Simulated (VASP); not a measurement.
# WSeS in VASP: single point with PBEsol

Aim: the single point of WSeS with PBEsol.

All numbers are computed with VASP 6.6.1; they aren't measurements. Logs are shortened: lines on timing, memory, paths and dates and some standing lists are left out, and cuts for length are marked.

## 1. Starting point

The cell holds a slab with vacuum, 3 atoms: a = 3.149 Å, b = 3.149 Å, c = 24.520 Å, α = 90.00°, β = 90.00°, γ = 120.00°.

The cell was built by a generator and needn't be a form met in nature.

## 2. Single point, PBEsol, non-collinear spin, zero start, spin-orbit coupling

The input, INCAR:

```
PREC = Accurate ; ENCUT = 520
EDIFF = 1E-6 ; ISMEAR = 0
SIGMA = 0.04 ; LREAL = False
LASPH = True ; NELM = 150
ALGO = Normal ; ISIF = 2
LWAVE = False ; LCHARG = True
MAGMOM = 0 0 0 0 0 0 0 0 0 ; LORBIT = 11
LSORBIT = True ; GGA_COMPAT = False
LORBMOM = True ; LMAXMIX = 4
LDIPOL = True ; IDIPOL = 3
DIPOL = 0.5 0.5 0.618 ; GGA = PS
LVHAR = True ; LVACPOTAV = True
NBANDS = 39
```

The input, KPOINTS:

```
regular mesh
0
Gamma
  12 12 1
```

The input, POSCAR:

```
WSeS
1.0
    3.1489957537      0.0000000000      0.0000000000
   -1.5744978769      2.7271103191      0.0000000000
    0.0000000000      0.0000000000     24.5200000000
S W Se
1 1 1
Direct
    0.0000000000      0.0000000000      0.5529830092
    0.3333333333      0.6666666667      0.6160451798
    0.0000000000      0.0000000000      0.6864299484
```

Potentials or basis: VASP PAW PBE potentials, release 64 (S, W_sv, Se).

The run is started by

```bash
$ cat potpaw_PBE.64/S/POTCAR potpaw_PBE.64/W_sv/POTCAR potpaw_PBE.64/Se/POTCAR > POTCAR
$ mpirun -np 1 vasp_ncl > vasp.out
```

OUTCAR:

```text
PREC = Accurate
   ENCUT = 520
   EDIFF = 1E-6
   ISMEAR = 0
   LREAL = False
   LASPH = True
   NELM = 150
   ISIF = 2
   LORBIT = 11
   LSORBIT = True
   GGA = PS

 ion  position               nearest neighbor table
   1  0.000  0.000  0.553-   2 2.39   2 2.39   2 2.39
   2  0.333  0.667  0.616-   1 2.39   1 2.39   1 2.39   3 2.51   3 2.51   3 2.51
   3  0.000  0.000  0.686-   2 2.51   2 2.51   2 2.51

  LATTYP: Found a hexagonal cell.
 ALAT       =     3.1489957537
 C/A-ratio  =     7.7866094202

  Lattice vectors:

 A1 = (   3.1489957537,   0.0000000000,   0.0000000000)
 A2 = (  -1.5744978769,   2.7271103191,   0.0000000000)
 A3 = (   0.0000000000,   0.0000000000,  24.5200000000)

Analysis of symmetry for initial positions (statically):
=====================================================================
 Subroutine PRICEL returns:
 Original cell was already a primitive cell.

 Routine SETGRP: Setting up the symmetry group for a
 hexagonal supercell.

 Subroutine GETGRP returns: Found  6 space group operations
 (whereof  6 operations were pure point group operations)
 out of a pool of 24 trial point group operations.

The static configuration has the point symmetry C_3v.

Analysis of symmetry for dynamics (positions and initial velocities):
=====================================================================
 Subroutine PRICEL returns:
 Original cell was already a primitive cell.

 Routine SETGRP: Setting up the symmetry group for a
 hexagonal supercell.

 Subroutine GETGRP returns: Found  6 space group operations
 (whereof  6 operations were pure point group operations)
 out of a pool of 24 trial point group operations.

The dynamic configuration has the point symmetry C_3v.

Analysis of structural, dynamic, and magnetic symmetry:
=====================================================================
 Subroutine PRICEL returns:
 Original cell was already a primitive cell.

 Routine SETGRP: Setting up the symmetry group for a
 hexagonal supercell.

 Subroutine GETGRP returns: Found  6 space group operations
 (whereof  6 operations were pure point group operations)
 out of a pool of 24 trial point group operations.

The overall configuration has the point symmetry C_3v.

 Subroutine INISYM returns: Found  6 space group operations
 (whereof  6 operations are pure point group operations),
 and found     1 'primitive' translations

----------------------------------------------------------------------------------------

                                     Primitive cell

  volume of cell :     210.5694

  direct lattice vectors                    reciprocal lattice vectors
     3.148995754  0.000000000  0.000000000     0.317561559  0.183344251  0.000000000
    -1.574497877  2.727110319  0.000000000     0.000000000  0.366688503  0.000000000
     0.000000000  0.000000000 24.520000000     0.000000000  0.000000000  0.040783034

  length of vectors
     3.148995754  3.148995754 24.520000000     0.366688503  0.366688503  0.040783034

  position of ions in fractional coordinates (direct lattice)
     0.000000000  0.000000000  0.552983009
     0.333333333  0.666666667  0.616045180
     0.000000000  0.000000000  0.686429948

  ion indices of the primitive-cell ions
   primitive index   ion index
                 1           1
                 2           2
                 3           3

----------------------------------------------------------------------------------------

 KPOINTS: regular mesh

Automatic generation of k-mesh.
 Grid dimensions read from file:
 generate k-points for:   12   12    1

 Generating k-lattice:

  Cartesian coordinates                     Fractional coordinates (reciprocal lattice)
     0.026463463  0.015278688  0.000000000     0.083333333  0.000000000  0.000000000
     0.000000000  0.030557375  0.000000000     0.000000000  0.083333333  0.000000000
     0.000000000  0.000000000  0.040783034     0.000000000  0.000000000  1.000000000

  Length of vectors
     0.030557375  0.030557375  0.040783034
[... 102 lines left out ...]
  ---------------------------------------------------
  ext. energy  EPLUGINS =         0.00000000
  ---------------------------------------------------
  free energy    TOTEN  =       -24.96389837 eV

  energy without entropy =      -24.96389837  energy(sigma->0) =      -24.96389837

 E-fermi :  -1.6714     XC(G=0):  -3.3174

 val. band max:       -2.0491199087   @ k =   0.3333   0.3333   0.0000
 cond. band min:      -0.6046810073   @ k =   0.1667   0.1667   0.0000
 fundamental gap:      1.4444389014
 Fermi energy:        -1.6714395923

 k-point     1 :       0.0000    0.0000    0.0000
  band No.  band energies     occupation
      1     -76.0742      1.00000
      2     -76.0742      1.00000
      3     -46.1504      1.00000
      4     -46.1504      1.00000
      5     -37.5607      1.00000
      6     -37.5607      1.00000
[... 973 lines left out ...]
     37       5.0523      0.00000
     38       5.0979      0.00000

 [... further k-points ...]

 [bands above 38 left out]

------------------------ aborting loop because EDIFF is reached ----------------------------------------

  FORCE on cell =-STRESS in cart. coord.  units (eV):
  Direction    XX          YY          ZZ          XY          YZ          ZX
  --------------------------------------------------------------------------------------
  -------------------------------------------------------------------------------------
  Total        2.0827036      2.0827036      0.6088098     -0.0000000     -0.0000000      0.0000000
  in kB       15.8468445     15.8468445      4.6323034     -0.0000000     -0.0000000      0.0000000
  external PRESSURE =      12.1086642 kB  Pullay stress =       0.0000000 kB

 VOLUME and BASIS-vectors are now :
 -----------------------------------------------------------------------------
  energy-cutoff  :      520.00
  volume of cell :      210.57
      direct lattice vectors                 reciprocal lattice vectors
     3.148995754  0.000000000  0.000000000     0.317561559  0.183344251  0.000000000
    -1.574497877  2.727110319  0.000000000     0.000000000  0.366688503  0.000000000
     0.000000000  0.000000000 24.520000000     0.000000000  0.000000000  0.040783034

 POSITION                                       TOTAL-FORCE (eV/Angst)
 -----------------------------------------------------------------------------------
      0.00000      0.00000     13.55914        -0.000000      0.000000     -0.219691
     -0.00000      1.81807     15.10543         0.000000     -0.000000      0.052141
      0.00000      0.00000     16.83126        -0.000000      0.000000      0.167551
 -----------------------------------------------------------------------------------
    total drift:                                0.000000     -0.000000      0.000055

  FREE ENERGIE OF THE ION-ELECTRON SYSTEM (eV)
  ---------------------------------------------------
  free  energy   TOTEN  =       -24.9638983658 eV

  energy  without entropy=      -24.9638983658  energy(sigma->0) =      -24.96389837

 vacuum level on the upper side and lower side of the slab         2.787         3.488

 orbital moment (x)

 # of ion     p       d       tot
 ----------------------------------------
  1        -0.000   0.000  -0.000
  2        -0.000   0.000   0.000
  3        -0.000  -0.000  -0.000
 ----------------------------------------
           -0.000   0.000   0.000

 orbital moment (y)

 # of ion     p       d       tot
 ----------------------------------------
  1        -0.000   0.000  -0.000
  2        -0.000   0.000   0.000
  3         0.000   0.000   0.000
 ----------------------------------------
           -0.000   0.000   0.000

 orbital moment (z)

 # of ion     p       d       tot
 ----------------------------------------
  1         0.000   0.000   0.000
  2         0.000   0.000   0.000
  3         0.000  -0.000  -0.000
 ----------------------------------------
            0.000  -0.000  -0.000

 Spin-Orbit-Coupling matrix elements

 Ion:    1  E_soc:     -0.0029831
 l=   1
     0.0000000    -0.0004690    -0.0005536
    -0.0004690     0.0000000    -0.0004690
    -0.0005536    -0.0004690     0.0000000
 l=   2
     0.0000000     0.0000000     0.0000000     0.0000000     0.0000000
     0.0000000     0.0000000     0.0000000     0.0000000     0.0000000
     0.0000000     0.0000000     0.0000000     0.0000000     0.0000000
     0.0000000     0.0000000     0.0000000     0.0000000     0.0000000
     0.0000000     0.0000000     0.0000000     0.0000000     0.0000000
 l=   3
     0.0000000     0.0000000     0.0000000     0.0000000     0.0000000     0.0000000     0.0000000
     0.0000000     0.0000000     0.0000000     0.0000000     0.0000000     0.0000000     0.0000000
     0.0000000     0.0000000     0.0000000     0.0000000     0.0000000     0.0000000     0.0000000
     0.0000000     0.0000000     0.0000000     0.0000000     0.0000000     0.0000000     0.0000000
[... 29 lines left out ...]
 l=   2
     0.0000000     0.0000062     0.0000000     0.0000062     0.0000009
     0.0000062     0.0000000     0.0000046     0.0000168     0.0000062
     0.0000000     0.0000046     0.0000000     0.0000046     0.0000000
     0.0000062     0.0000168     0.0000046     0.0000000     0.0000062
     0.0000009     0.0000062     0.0000000     0.0000062     0.0000000
 l=   3
     0.0000000     0.0000000     0.0000000     0.0000000     0.0000000     0.0000000     0.0000000
     0.0000000     0.0000000     0.0000000     0.0000000     0.0000000     0.0000000     0.0000000
     0.0000000     0.0000000     0.0000000     0.0000000     0.0000000     0.0000000     0.0000000
     0.0000000     0.0000000     0.0000000     0.0000000     0.0000000     0.0000000     0.0000000
     0.0000000     0.0000000     0.0000000     0.0000000     0.0000000     0.0000000     0.0000000
     0.0000000     0.0000000     0.0000000     0.0000000     0.0000000     0.0000000     0.0000000
     0.0000000     0.0000000     0.0000000     0.0000000     0.0000000     0.0000000     0.0000000

 total charge

# of ion       s       p       d       tot
------------------------------------------
    1        1.351   2.357   0.000   3.708
    2        2.324   6.335   3.458  12.116
    3        1.478   2.368   0.078   3.925
--------------------------------------------------
tot          5.153  11.060   3.536  19.749

 magnetization (x)

# of ion       s       p       d       tot
------------------------------------------
    1        0.000   0.000   0.000   0.000
    2        0.000   0.000   0.000   0.000
    3       -0.000   0.000   0.000  -0.000
--------------------------------------------------
tot          0.000   0.000   0.000   0.000

 magnetization (y)

# of ion       s       p       d       tot
------------------------------------------
    1        0.000   0.000   0.000   0.000
    2        0.000   0.000   0.000   0.000
    3        0.000   0.000   0.000   0.000
--------------------------------------------------
tot          0.000   0.000   0.000   0.000

 magnetization (z)

# of ion       s       p       d       tot
------------------------------------------
    1       -0.000  -0.000   0.000  -0.000
    2        0.000   0.000   0.000   0.000
    3        0.000   0.000  -0.000   0.000
--------------------------------------------------
tot         -0.000   0.000   0.000   0.000
```

Run time: 6.6 min. Hardware: 1 thread of Intel Xeon 6975P-C (Granite Rapids), shared host; peak memory 1 GiB.

Results:

* Free energy: -24.9639 eV
* Largest force: 0.220 eV/Å
* Net moment: 0.00 μB per cell
* Valence electrons inside the program's atomic spheres: S 3.71; W 12.12; Se 3.92
* Work function of the upper face: 4.46 eV
* Work function of the lower face: 5.16 eV

Forces on the atoms (eV/Å):
```
S    0.000  0.000 -0.220
W    0.000  0.000  0.052
Se   0.000  0.000  0.168
```

Moments on the atoms (μB; x, y, z):
```
S   0.00 0.00 0.00
W   0.00 0.00 0.00
Se  0.00 0.00 0.00
```

Caveat: the PAW data sets were made with another functional, which shifts forces and pressure a little.
